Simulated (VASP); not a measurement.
Level of theory: PBE GGA, VASP's PBE PAW potentials (set 64) (plane waves; VASP).

VASP ran on this input.

File KPOINTS:
```
K-points
0
Gamma
 8 8 6
0 0 0
```

INCAR:
```
# general
SYSTEM  = MnSb
PREC    = Accurate
ENCUT   = 480   # plane-wave cut-off (eV)
LREAL   = .FALSE.   # projection in real space or not
LASPH   = .TRUE.   # aspherical one-centre terms

# electronic loop
EDIFF   = 1E-7   # SCF stop (eV)
NELM    = 100   # most electronic steps
ALGO    = Normal
LMAXMIX = 4

# smearing
ISMEAR  = 1   # Methfessel-Paxton
SIGMA   = 0.1   # width (eV)

# functional
GGA     = PE   # PBE

# spin
ISPIN   = 2
MAGMOM  = 3.2 3.2 -0.1 -0.1

# ions
IBRION  = 2
NSW     = 40
ISIF    = 3   # ions, shape and volume
EDIFFG  = -0.01   # ionic stop
PSTRESS = 200

# output
LWAVE   = .FALSE.
LCHARG  = .FALSE.
LORBIT  = 10
```

### POSCAR
```
MnSb
1
    2.0397070431    -3.5328763107    -0.0000000000
    2.0397070431     3.5328763107     0.0000000000
   -0.0000000000     0.0000000000     5.5961433072
Mn Sb
2 2
Direct
  0.0000000000   0.0000000000   0.5000000000
  0.0000000000   0.0000000000   0.0000000000
  0.3333330000   0.6666670000   0.2500000000
  0.6666670000   0.3333330000   0.7500000000
```

POTCAR, in this order: Mn_pv Sb (PBE.64 set). Program: vasp_std.

The run wrote:

**OUTCAR**
```
 ion  position               nearest neighbor table
   1  0.000  0.000  0.500-   3 2.74   4 2.74   4 2.74   3 2.74   4 2.74   3 2.74   2 2.80   2 2.80
  LATTYP: Found a hexagonal cell.
 ALAT       =     4.0794141550
 C/A-ratio  =     1.3718007279
 Subroutine PRICEL returns:
 Original cell was already a primitive cell.
 Subroutine GETGRP returns: Found 24 space group operations
The static configuration has the point symmetry D_3d.
 The point group associated with its full space group is D_6h.
The dynamic configuration has the point symmetry D_3d.
The overall configuration has the point symmetry D_3d.
 Subroutine INISYM returns: Found 24 space group operations
 Subroutine IBZKPT returns following result:
 Found     40 irreducible k-points:

 Following reciprocal coordinates:
            Coordinates               Weight
  0.000000  0.000000  0.000000      1.000000
  0.125000  0.000000  0.000000      6.000000
  0.250000  0.000000  0.000000      6.000000
  0.375000  0.000000  0.000000      6.000000
  0.500000  0.000000  0.000000      3.000000
  0.125000  0.125000  0.000000      6.000000
  0.250000  0.125000  0.000000     12.000000
  0.375000  0.125000  0.000000     12.000000
  0.250000  0.250000  0.000000      6.000000
  0.375000  0.250000  0.000000      6.000000
  0.000000  0.000000  0.166667      2.000000
  0.125000  0.000000  0.166667     12.000000
  0.250000  0.000000  0.166667     12.000000
  0.375000  0.000000  0.166667     12.000000
  0.500000  0.000000  0.166667      6.000000
  0.125000  0.125000  0.166667     12.000000
  0.250000  0.125000  0.166667     24.000000
  0.375000  0.125000  0.166667     24.000000
  0.250000  0.250000  0.166667     12.000000
  0.375000  0.250000  0.166667     12.000000
  0.000000  0.000000  0.333333      2.000000
  0.125000  0.000000  0.333333     12.000000
...
```

OSZICAR:
```
...
DAV:   4    -0.249841962240E+02    0.97714E-02   -0.67191E-02  4337   0.153E+00    0.476E-01
DAV:   5    -0.249812995205E+02    0.28967E-02   -0.76061E-03  4263   0.854E-01    0.126E-01
DAV:   6    -0.249811925718E+02    0.10695E-03   -0.97391E-04  4357   0.306E-01    0.380E-02
DAV:   7    -0.249812003552E+02   -0.77834E-05   -0.36452E-05  4584   0.598E-02    0.204E-02
DAV:   8    -0.249812009430E+02   -0.58781E-06   -0.67413E-06  4494   0.281E-02    0.718E-03
DAV:   9    -0.249812012310E+02   -0.28805E-06   -0.28403E-07  3561   0.477E-03    0.268E-03
DAV:  10    -0.249812013441E+02   -0.11302E-06   -0.25636E-07  3277   0.523E-03    0.823E-04
DAV:  11    -0.249812013981E+02   -0.54049E-07   -0.30187E-08  2009   0.224E-03
   8 F= -.17326208E+02 E0= -.17325778E+02  d E =-.768737E-01  mag=     0.0001
       N       E                     dE             d eps       ncg     rms          rms(c)
DAV:   1    -0.261333119035E+02   -0.11521E+01   -0.14834E+01  4243   0.391E+01    0.900E+00
DAV:   2    -0.266531123840E+02   -0.51980E+00   -0.14041E+01  4316   0.401E+01    0.105E+01
DAV:   3    -0.251904115371E+02    0.14627E+01   -0.43156E+00  4222   0.227E+01    0.137E+00
DAV:   4    -0.251757411693E+02    0.14670E-01   -0.15186E-01  4384   0.232E+00    0.764E-01
DAV:   5    -0.251691391234E+02    0.66020E-02   -0.20884E-02  4295   0.145E+00    0.214E-01
DAV:   6    -0.251687068951E+02    0.43223E-03   -0.28493E-03  4330   0.558E-01    0.638E-02
DAV:   7    -0.251687252123E+02   -0.18317E-04   -0.15768E-04  4542   0.133E-01    0.310E-02
DAV:   8    -0.251687218983E+02    0.33139E-05   -0.26216E-05  4342   0.562E-02    0.581E-03
DAV:   9    -0.251687221597E+02   -0.26136E-06   -0.10062E-06  4390   0.850E-03    0.307E-03
DAV:  10    -0.251687223100E+02   -0.15032E-06   -0.11577E-07  2137   0.311E-03    0.140E-03
DAV:  11    -0.251687224442E+02   -0.13420E-06   -0.36488E-08  2016   0.130E-03    0.312E-04
DAV:  12    -0.251687224535E+02   -0.92841E-08   -0.49973E-09  2016   0.628E-04
   9 F= -.17339613E+02 E0= -.17338978E+02  d E =-.902789E-01  mag=     0.0002
       N       E                     dE             d eps       ncg     rms          rms(c)
DAV:   1    -0.252201652133E+02   -0.51443E-01   -0.16527E+00  4248   0.126E+01    0.288E+00
DAV:   2    -0.252583866428E+02   -0.38221E-01   -0.11672E+00  4230   0.120E+01    0.327E+00
DAV:   3    -0.251206764312E+02    0.13771E+00   -0.45322E-01  4218   0.760E+00    0.529E-01
DAV:   4    -0.251175516538E+02    0.31248E-02   -0.19446E-02  4300   0.796E-01    0.204E-01
DAV:   5    -0.251172365933E+02    0.31506E-03   -0.86900E-04  4264   0.287E-01    0.113E-01
DAV:   6    -0.251171893328E+02    0.47261E-04   -0.17434E-04  4348   0.111E-01    0.222E-02
DAV:   7    -0.251171854024E+02    0.39304E-05   -0.17427E-05  4450   0.432E-02    0.673E-03
DAV:   8    -0.251171853307E+02    0.71746E-07   -0.14269E-06  4151   0.992E-03    0.349E-03
DAV:   9    -0.251171852725E+02    0.58199E-07   -0.24584E-08  2085   0.153E-03
  10 F= -.17346690E+02 E0= -.17346242E+02  d E =-.973553E-01  mag=     0.0001
       N       E                     dE             d eps       ncg     rms          rms(c)
DAV:   1    -0.251131584074E+02    0.40269E-02   -0.11036E-02  4244   0.104E+00    0.235E-01
DAV:   2    -0.251134543227E+02   -0.29592E-03   -0.80342E-03  4280   0.100E+00    0.276E-01
DAV:   3    -0.251124957335E+02    0.95859E-03   -0.29250E-03  4220   0.617E-01    0.432E-02
DAV:   4    -0.251124730505E+02    0.22683E-04   -0.12145E-04  4336   0.642E-02    0.151E-02
DAV:   5    -0.251124710670E+02    0.19835E-05   -0.66265E-06  4203   0.253E-02    0.686E-03
DAV:   6    -0.251124709919E+02    0.75121E-07   -0.10810E-06  4360   0.912E-03    0.149E-03
DAV:   7    -0.251124709562E+02    0.35627E-07   -0.74397E-08  2054   0.306E-03
  11 F= -.17346776E+02 E0= -.17346356E+02  d E =-.974420E-01  mag=     0.0000
       N       E                     dE             d eps       ncg     rms          rms(c)
DAV:   1    -0.252002804826E+02   -0.87809E-01   -0.64596E-01  4108   0.797E+00    0.177E+00
DAV:   2    -0.252055147906E+02   -0.52343E-02   -0.36215E-01  4282   0.684E+00    0.167E+00
DAV:   3    -0.251667011695E+02    0.38814E-01   -0.13026E-01  4224   0.406E+00    0.400E-01
DAV:   4    -0.251648184900E+02    0.18827E-02   -0.92794E-03  4114   0.672E-01    0.877E-02
DAV:   5    -0.251647393956E+02    0.79094E-04   -0.32328E-04  4414   0.162E-01    0.504E-02
DAV:   6    -0.251647238412E+02    0.15554E-04   -0.56866E-05  4245   0.684E-02    0.934E-03
DAV:   7    -0.251647236500E+02    0.19122E-06   -0.41008E-06  4482   0.174E-02    0.440E-03
DAV:   8    -0.251647243308E+02   -0.68081E-06   -0.57810E-07  4063   0.732E-03    0.177E-03
DAV:   9    -0.251647244248E+02   -0.93935E-07   -0.15632E-08  2006   0.113E-03
  12 F= -.17354985E+02 E0= -.17354685E+02  d E =-.820830E-02  mag=     0.0000
       N       E                     dE             d eps       ncg     rms          rms(c)
DAV:   1    -0.252521233437E+02   -0.87399E-01   -0.70828E-01  4124   0.833E+00    0.184E+00
DAV:   2    -0.252576142211E+02   -0.54909E-02   -0.39689E-01  4282   0.715E+00    0.173E+00
DAV:   3    -0.252154824006E+02    0.42132E-01   -0.14187E-01  4240   0.423E+00    0.409E-01
DAV:   4    -0.252135012723E+02    0.19811E-02   -0.10047E-02  4116   0.682E-01    0.944E-02
DAV:   5    -0.252134035713E+02    0.97701E-04   -0.38022E-04  4444   0.177E-01    0.527E-02
DAV:   6    -0.252133868302E+02    0.16741E-04   -0.63865E-05  4225   0.727E-02    0.114E-02
DAV:   7    -0.252133858883E+02    0.94191E-06   -0.66736E-06  4544   0.220E-02    0.476E-03
DAV:   8    -0.252133866154E+02   -0.72703E-06   -0.80194E-07  4065   0.847E-03    0.194E-03
DAV:   9    -0.252133866907E+02   -0.75337E-07   -0.17141E-08  2008   0.123E-03
  13 F= -.17357391E+02 E0= -.17357081E+02  d E =-.106143E-01  mag=     0.0000
       N       E                     dE             d eps       ncg     rms          rms(c)
DAV:   1    -0.252089889591E+02    0.43977E-02   -0.77624E-03  4126   0.865E-01    0.196E-01
DAV:   2    -0.252090569098E+02   -0.67951E-04   -0.44155E-03  4284   0.750E-01    0.180E-01
DAV:   3    -0.252085854985E+02    0.47141E-03   -0.15944E-03  4258   0.450E-01    0.407E-02
DAV:   4    -0.252085665902E+02    0.18908E-04   -0.10059E-04  4112   0.657E-02    0.109E-02
DAV:   5    -0.252085656645E+02    0.92573E-06   -0.41998E-06  4468   0.192E-02    0.607E-03
DAV:   6    -0.252085652822E+02    0.38236E-06   -0.93329E-07  4170   0.940E-03    0.163E-03
DAV:   7    -0.252085652129E+02    0.69286E-07   -0.10632E-07  2106   0.361E-03
  14 F= -.17357428E+02 E0= -.17357127E+02  d E =-.106518E-01  mag=     0.0000
       N       E                     dE             d eps       ncg     rms          rms(c)
DAV:   1    -0.252069097431E+02    0.16555E-02   -0.95863E-04  4110   0.305E-01    0.687E-02
DAV:   2    -0.252069190496E+02   -0.93065E-05   -0.54066E-04  4284   0.263E-01    0.629E-02
DAV:   3    -0.252068606204E+02    0.58429E-04   -0.19505E-04  4256   0.157E-01    0.144E-02
DAV:   4    -0.252068583860E+02    0.22344E-05   -0.12494E-05  4112   0.233E-02    0.377E-03
DAV:   5    -0.252068583303E+02    0.55683E-07   -0.51536E-07  4096   0.673E-03
  15 F= -.17357426E+02 E0= -.17357127E+02  d E =-.106492E-01  mag=     0.0000
       N       E                     dE             d eps       ncg     rms          rms(c)
DAV:   1    -0.252095252932E+02   -0.26669E-02   -0.23002E-03  4240   0.492E-01    0.112E-01
DAV:   2    -0.252095873773E+02   -0.62084E-04   -0.19193E-03  4264   0.488E-01    0.129E-01
DAV:   3    -0.252093754053E+02    0.21197E-03   -0.67418E-04  4206   0.294E-01    0.190E-02
DAV:   4    -0.252093708648E+02    0.45404E-05   -0.25020E-05  4308   0.286E-02    0.697E-03
DAV:   5    -0.252093702872E+02    0.57764E-06   -0.14140E-06  4077   0.118E-02    0.303E-03
DAV:   6    -0.252093701523E+02    0.13491E-06   -0.23371E-07  3468   0.433E-03    0.665E-04
DAV:   7    -0.252093701671E+02   -0.14797E-07   -0.20145E-08  2000   0.167E-03
  16 F= -.17357444E+02 E0= -.17357148E+02  d E =-.181690E-04  mag=     0.0000
```

OUTCAR:
```
------------------------ aborting loop because EDIFF is reached ----------------------------------------
  FORCE on cell =-STRESS in cart. coord.  units (eV):
  Direction    XX          YY          ZZ          XY          YZ          ZX
  --------------------------------------------------------------------------------------
  Total        7.8855375      7.8855381      7.8854661      0.0000000     -0.0000000      0.0000000
  in kB      200.8561229    200.8561393    200.8543056      0.0000000     -0.0000000      0.0000000
  external PRESSURE =       0.8555226 kB  Pullay stress =     200.0000000 kB
  volume of cell :       62.90
      direct lattice vectors                 reciprocal lattice vectors
     1.972599355 -3.416642446  0.000000000     0.253472657 -0.146342501 -0.000000000
     1.972599355  3.416642446 -0.000000000     0.253472657  0.146342501 -0.000000000
     0.000000000 -0.000000000  4.666469083    -0.000000000  0.000000000  0.214294787
 POSITION                                       TOTAL-FORCE (eV/Angst)
 -----------------------------------------------------------------------------------
      0.00000     -0.00000      2.33323        -0.000000     -0.000000     -0.000000
      0.00000      0.00000      0.00000        -0.000000     -0.000000     -0.000000
      1.97260      1.13888      1.16662        -0.000000     -0.000000      0.000000
      1.97260     -1.13888      3.49985         0.000000      0.000000      0.000000
 -----------------------------------------------------------------------------------
    total drift:                                0.000000      0.000000      0.000000
  FREE ENERGIE OF THE ION-ELECTRON SYSTEM (eV)
  ---------------------------------------------------
  free  energy   TOTEN  =       -25.2093701671 eV

  energy  without entropy=      -25.2084826539  energy(sigma->0) =      -25.20907433
  enthalpy is  TOTEN    =       -17.3574437611 eV   P V=        7.8519264060

 total charge

# of ion       s       p       d       tot
------------------------------------------
    1        0.365   6.369   5.359  12.092
    2        0.365   6.369   5.359  12.092
    3        1.109   1.355   0.106   2.570
    4        1.109   1.355   0.106   2.570
--------------------------------------------------
tot          2.948  15.448  10.928  29.325

 magnetization (x)

# of ion       s       p       d       tot
------------------------------------------
    1        0.000   0.000   0.000   0.000
    2        0.000   0.000   0.000   0.000
    3       -0.000  -0.000   0.000  -0.000
    4       -0.000  -0.000   0.000  -0.000
--------------------------------------------------
tot          0.000  -0.000   0.000   0.000

 reached required accuracy - stopping structural energy minimisation
```
(Selected blocks of OUTCAR.)

File CONTCAR:
```
MnSb
   1.00000000000000
     1.9725993550900451   -3.4166424455939852    0.0000000000000000
     1.9725993550900451    3.4166424455939852   -0.0000000000000000
     0.0000000000000000   -0.0000000000000000    4.6664690826010400
  Mn              Sb
     2     2
Direct
     0.0000000000000000    0.0000000000000000    0.5000000000000000
     0.0000000000000000    0.0000000000000000    0.0000000000000000
     0.3333330000000032    0.6666669999999968    0.2500000000000000
     0.6666669999999968    0.3333330000000032    0.7500000000000000
```

Energy and stress use the plane-wave basis of the starting cell.

The compound is MnSb in the NiAs type structure. This run relaxes it under an external pressure of 20 GPa. It starts ferromagnetic and ends without moments. On the way the cell overshot to 54.8 Å³, well below the final 62.9 Å³, and no fresh magnetic start was made at the final volume. So a magnetic state may lie lower, and the cell and enthalpy are those of the nonmagnetic state. Symmetry was kept, so distortions that lower it aren't found.
